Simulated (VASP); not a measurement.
Calculation: modified Becke-Johnson potential (mBJ) with spin-orbit coupling, VASP's PBE PAW potentials (set 64) (plane waves; VASP 6.6.1).

VASP ran on this input.

### KPOINTS
```
K-points
0
gamma
4 6 6
0 0 0
```

**INCAR**
```
! general
SYSTEM      =  ZnSe
PREC        =  Accurate
ENCUT       =  400
LREAL       =  .False.
LASPH       =  .True.

! electronic loop
EDIFF       =  1E-6   ! SCF stop (eV)
NELM        =  200   ! most electronic steps
ALGO        =  Normal   ! blocked Davidson
LMAXMIX     =  4
LMIXTAU     =  .True.

! smearing
ISMEAR      =  0   ! Gaussian
SIGMA       =  0.05

! functional
METAGGA     =  MBJ
GGA_COMPAT  =  .False.

! spin
MAGMOM      =  0 0 0 0 0 0 0 0 0 0 0 0
LSORBIT     =  .True.

! ions
ISIF        =  0

! output
LWAVE       =  .False.
LCHARG      =  .False.
LORBIT      =  11   ! lm-projected
```

**POSCAR**
```
ZnSe
1
    5.4536646500     0.0000000000     0.0000000000
    0.0000000000     3.8672155161     0.0000000000
    0.0000000000     0.0000000000     4.0988508720
Zn Se
2 2
Direct
  0.0057985631   0.0000000000   0.0000000000
  0.5057985631   0.5000000000   0.5000000000
  0.2442014369   0.0000000000   0.5000000000
  0.7442014369   0.5000000000   0.0000000000
```

**KPOINTS_OPT**
```
k-points along high-symmetry lines
15
Line-mode
Reciprocal
  0.000000   0.000000   0.000000 ! GAMMA
  0.500000   0.500000   0.000000 ! S

  0.000000   0.000000   0.000000 ! GAMMA
  0.000000   0.000000   0.500000 ! Z

  0.000000   0.000000   0.000000 ! GAMMA
  0.500000   0.000000   0.000000 ! X

  0.000000   0.000000   0.000000 ! GAMMA
  0.000000   0.500000   0.000000 ! Y

  0.000000   0.000000   0.000000 ! GAMMA
  0.500000   0.000000   0.500000 ! U

  0.000000   0.000000   0.000000 ! GAMMA
  0.000000   0.500000   0.500000 ! T

  0.500000   0.500000   0.000000 ! S
  0.500000   0.500000   0.500000 ! R

  0.000000   0.000000   0.500000 ! Z
  0.500000   0.500000   0.500000 ! R
```

POTCAR, in this order: Zn Se (PBE.64 set). Program: vasp_ncl.

The resulting files:

### OSZICAR
```
       N       E                     dE             d eps       ncg     rms          rms(c)
DAV:   1     0.705790382540E+03    0.70579E+03   -0.14009E+04  5632   0.157E+03
DAV:   2     0.472725800999E+03   -0.23306E+03   -0.22599E+03  5696   0.367E+02
DAV:   3     0.443658196596E+03   -0.29068E+02   -0.28672E+02  6284   0.136E+02
DAV:   4     0.442598217372E+03   -0.10600E+01   -0.10567E+01  6596   0.251E+01
DAV:   5     0.442588108817E+03   -0.10109E-01   -0.10103E-01  6408   0.257E+00    0.145E+01
DAV:   6     0.443046345678E+03    0.45824E+00   -0.47945E+01  6836   0.141E+02    0.172E+01
DAV:   7     0.444639291206E+03    0.15929E+01   -0.80516E+00  5940   0.281E+01    0.128E+01
DAV:   8     0.445258156030E+03    0.61886E+00   -0.19224E+01  5648   0.382E+01    0.379E+00
DAV:   9     0.441776230634E+03   -0.34819E+01   -0.62575E+01  5844   0.699E+01    0.947E+00
DAV:  10     0.442978979499E+03    0.12027E+01   -0.47077E+00  5836   0.273E+01    0.859E+00
DAV:  11     0.443091041239E+03    0.11206E+00   -0.63408E-02  6480   0.381E+00    0.804E+00
DAV:  12     0.441506420471E+03   -0.15846E+01   -0.15946E+00  6316   0.235E+01    0.168E+01
DAV:  13     0.441950509088E+03    0.44409E+00   -0.38221E-01  5808   0.598E+00    0.169E+01
DAV:  14     0.446395894003E+03    0.44454E+01   -0.10216E+01  6716   0.379E+01    0.682E+00
DAV:  15     0.446235636543E+03   -0.16026E+00   -0.17885E+00  5856   0.147E+01    0.465E+00
DAV:  16     0.446461636554E+03    0.22600E+00   -0.91713E-02  5980   0.300E+00    0.513E+00
DAV:  17     0.446745340206E+03    0.28370E+00   -0.16249E-01  5948   0.249E+00    0.539E+00
DAV:  18     0.446876355763E+03    0.13102E+00   -0.65956E-02  5828   0.431E+00    0.431E+00
DAV:  19     0.447042718225E+03    0.16636E+00   -0.22007E-02  6100   0.119E+00    0.378E+00
DAV:  20     0.447232125318E+03    0.18941E+00   -0.21031E-02  5720   0.121E+00    0.341E+00
DAV:  21     0.447406172285E+03    0.17405E+00   -0.56982E-03  6012   0.716E-01    0.312E+00
DAV:  22     0.447444625146E+03    0.38453E-01   -0.49895E-03  5760   0.707E-01    0.322E+00
DAV:  23     0.447430904798E+03   -0.13720E-01   -0.23646E-04  6444   0.176E-01    0.332E+00
DAV:  24     0.447459046762E+03    0.28142E-01   -0.17929E-03  5712   0.214E-01    0.311E+00
DAV:  25     0.447607784395E+03    0.14874E+00   -0.84123E-04  5740   0.410E-01    0.255E+00
DAV:  26     0.447894005510E+03    0.28622E+00   -0.13607E-02  6540   0.215E+00    0.105E+00
DAV:  27     0.448079792190E+03    0.18579E+00   -0.10739E-02  6160   0.910E-01    0.346E-01
DAV:  28     0.447999255548E+03   -0.80537E-01   -0.30569E-03  6620   0.111E+00    0.530E-01
DAV:  29     0.448090333504E+03    0.91078E-01   -0.79340E-04  5668   0.262E-01    0.292E-01
DAV:  30     0.448158597439E+03    0.68264E-01   -0.80037E-04  6848   0.713E-01    0.169E-01
DAV:  31     0.448190333167E+03    0.31736E-01   -0.12111E-03  5908   0.275E-01    0.350E-01
DAV:  32     0.448182788710E+03   -0.75445E-02   -0.26908E-04  6400   0.246E-01    0.230E-01
DAV:  33     0.448177969311E+03   -0.48194E-02   -0.17695E-04  5816   0.125E-01    0.190E-01
DAV:  34     0.448198964375E+03    0.20995E-01   -0.17843E-04  6924   0.231E-01    0.327E-01
DAV:  35     0.448187648784E+03   -0.11316E-01   -0.53458E-05  5864   0.916E-02    0.263E-01
DAV:  36     0.448178219321E+03   -0.94295E-02   -0.17515E-05  5828   0.306E-02    0.200E-01
DAV:  37     0.448162800725E+03   -0.15419E-01   -0.10637E-05  5664   0.250E-02    0.135E-01
DAV:  38     0.448152019562E+03   -0.10781E-01   -0.76927E-06  5568   0.307E-02    0.758E-02
DAV:  39     0.448143238062E+03   -0.87815E-02   -0.51687E-06  6340   0.351E-02    0.255E-02
DAV:  40     0.448141431440E+03   -0.18066E-02   -0.57693E-07  2976   0.114E-02    0.166E-02
DAV:  41     0.448138838344E+03   -0.25931E-02   -0.51840E-07  3288   0.127E-02    0.943E-03
DAV:  42     0.448138018396E+03   -0.81995E-03   -0.50461E-07  2876   0.878E-03    0.989E-03
DAV:  43     0.448138789343E+03    0.77095E-03   -0.63868E-07  3072   0.892E-03    0.312E-03
DAV:  44     0.448138819907E+03    0.30564E-04   -0.16911E-07  2876   0.474E-03    0.280E-03
DAV:  45     0.448139138217E+03    0.31831E-03   -0.93886E-08  2876   0.589E-03    0.808E-04
DAV:  46     0.448139068859E+03   -0.69358E-04   -0.30485E-08  2876   0.137E-03    0.918E-04
DAV:  47     0.448139100425E+03    0.31566E-04   -0.86893E-09  2876   0.102E-03    0.580E-04
DAV:  48     0.448139211558E+03    0.11113E-03   -0.39004E-09  2876   0.592E-04    0.668E-05
DAV:  49     0.448139256079E+03    0.44521E-04   -0.12492E-09  2876   0.374E-04    0.293E-04
DAV:  50     0.448139253591E+03   -0.24882E-05   -0.34050E-10  2856   0.188E-04    0.191E-04
DAV:  51     0.448139284025E+03    0.30434E-04   -0.10247E-10  2840   0.139E-04    0.255E-04
DAV:  52     0.448139265139E+03   -0.18886E-04   -0.95172E-11  2828   0.125E-04    0.106E-04
DAV:  53     0.448139258303E+03   -0.68361E-05   -0.19051E-11  2828   0.392E-05    0.496E-05
DAV:  54     0.448139258380E+03    0.76482E-07   -0.65798E-12  2828   0.192E-05
   1 F= 0.44813926E+03 E0= 0.44813926E+03  d E =-.723853E-16  mag=     0.0000    -0.0000    -0.0000
       N       E                     dE             ncg
       N       E                     dE             ncg
```

File OUTCAR:
```
------------------------ aborting loop because EDIFF is reached ----------------------------------------
  volume of cell :       86.45
      direct lattice vectors                 reciprocal lattice vectors
     5.453664650  0.000000000  0.000000000     0.183362943  0.000000000  0.000000000
     0.000000000  3.867215516  0.000000000     0.000000000  0.258583985  0.000000000
     0.000000000  0.000000000  4.098850872     0.000000000  0.000000000  0.243970818
  FREE ENERGIE OF THE ION-ELECTRON SYSTEM (eV)
  ---------------------------------------------------
  free  energy   TOTEN  =       448.1392583797 eV

  energy  without entropy=      448.1392583797  energy(sigma->0) =      448.13925838

     CMBJ =    1.0000

     CMBJA=   -0.0120

     CMBJB=    1.0230

     CMBJE=    0.5000

    CMBJ =    1.2791

 total charge

# of ion       s       p       d       tot
------------------------------------------
    1        0.446   0.429   9.811  10.686
    2        0.446   0.429   9.811  10.686
    3        1.560   2.735   0.034   4.329
    4        1.560   2.735   0.034   4.329
--------------------------------------------------
tot          4.011   6.329  19.690  30.030

 magnetization (x)

# of ion       s       p       d       tot
------------------------------------------
    1       -0.000  -0.000  -0.000  -0.000
    2       -0.000  -0.000  -0.000  -0.000
    3        0.000   0.000  -0.000   0.000
    4        0.000   0.000  -0.000   0.000
--------------------------------------------------
tot          0.000   0.000  -0.000   0.000

 magnetization (y)

# of ion       s       p       d       tot
------------------------------------------
    1        0.000   0.000   0.000   0.000
    2        0.000   0.000   0.000   0.000
    3        0.000   0.000   0.000   0.000
    4        0.000   0.000   0.000   0.000
--------------------------------------------------
tot          0.000   0.000   0.000   0.000

 magnetization (z)

# of ion       s       p       d       tot
------------------------------------------
    1       -0.000  -0.000  -0.000  -0.000
    2       -0.000  -0.000  -0.000  -0.000
    3        0.000   0.000  -0.000  -0.000
    4        0.000   0.000  -0.000  -0.000
--------------------------------------------------
tot         -0.000  -0.000  -0.000  -0.000

 Ion:    1  E_soc:     -0.0077632

 Ion:    2  E_soc:     -0.0077632

 Ion:    3  E_soc:     -0.0321957

 Ion:    4  E_soc:     -0.0321957
```
(Selected blocks of OUTCAR.)

OUTCAR:
```
 val. band max:        2.5449581563   @ k =   0.0000   0.0000   0.0000

 cond. band min:       5.2397078075   @ k =   0.0000   0.0000   0.0000


 Fermi energy:         2.8124773978

 k-point     1 :       0.0000    0.0000    0.0000
  band No.  band energies     occupation
      1     -11.0048      1.00000
      2     -11.0048      1.00000
      3      -9.8879      1.00000
      4      -9.8879      1.00000
      5      -4.1996      1.00000
      6      -4.1996      1.00000
      7      -4.1839      1.00000
      8      -4.1839      1.00000
      9      -4.0883      1.00000
     10      -4.0883      1.00000
     11      -3.9860      1.00000
     12      -3.9860      1.00000
     13      -3.8317      1.00000
     14      -3.8317      1.00000
     15      -3.7950      1.00000
     16      -3.7950      1.00000
     17      -3.5558      1.00000
     18      -3.5558      1.00000
     19      -3.5505      1.00000
     20      -3.5505      1.00000
     21      -3.5392      1.00000
     22      -3.5392      1.00000
     23      -3.3154      1.00000
     24      -3.3154      1.00000
     25      -2.0206      1.00000
     26      -2.0206      1.00000
     27      -0.2660      1.00000
     28      -0.2660      1.00000
     29       0.3730      1.00000
     30       0.3730      1.00000
     31       2.0182      1.00000
     32       2.0182      1.00000
     33       2.3788      1.00000
     34       2.3788      1.00000
     35       2.5450      1.00000
     36       2.5450      1.00000
     37       5.2397      0.00000
     38       5.2397      0.00000
     39       5.7641      0.00000
     40       5.7641      0.00000
     41       6.7643      0.00000
     42       6.7643      0.00000
     43       8.5872      0.00000
     44       8.5872      0.00000

 k-point     2 :       0.2500    0.0000    0.0000
  band No.  band energies     occupation
      1     -10.8616      1.00000
      2     -10.8616      1.00000
      3     -10.0755      1.00000
      4     -10.0755      1.00000
...
```

mBJ is a potential without an energy functional, so only the levels count.

The compound is ZnSe in the zinc blende structure. This cell is a film held at an in-plane strain of -3 % and -3 %.
